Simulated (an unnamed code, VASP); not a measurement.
## ReSe in VASP and in the unnamed code

```xyz
4
Lattice="1.8951 3.2824 0.0000 -1.8951 3.2824 0.0000 0.0000 0.0000 5.8900" Properties=species:S:1:pos:R:3 pbc="T T T"
Re    0.0000    0.0000    0.0000
Re    0.0000    0.0000    2.9450
Se    0.0000    2.1882    1.4725
Se    0.0000    4.3765    4.4175
```

The cell was built by a generator and needn't be a form met in nature.

Alike in both runs: task single point; functional r2SCAN; k mesh 10 × 10 × 6; no spin polarisation.

```csv
,VASP,unnamed code
version,VASP 6.6.1,unnamed code
potentials or method,"VASP PAW PBE potentials, release 64 (Re, Se)",PAW plane waves
plane-wave cutoff (eV),520,500
occupations,"fermi-dirac, width 0.1 eV",fermi-dirac
valence electrons in the cell,26,62
```

|  | VASP | unnamed code | unnamed code less VASP |
| --- | --- | --- | --- |
| pressure (GPa) | -12.4 | -12.8 | -0.37 |
| largest component of the traceless stress (GPa) | 10.00 | 10.23 | +0.227 |

The two sets of potentials don't hold the same shells in valence. The unnamed code warned: «structure_snapped_to_symmetry».

Caveats: the PAW data sets were made with another functional, which shifts forces and pressure a little (VASP). Spin-orbit coupling is left out, which matters for the levels of Re.
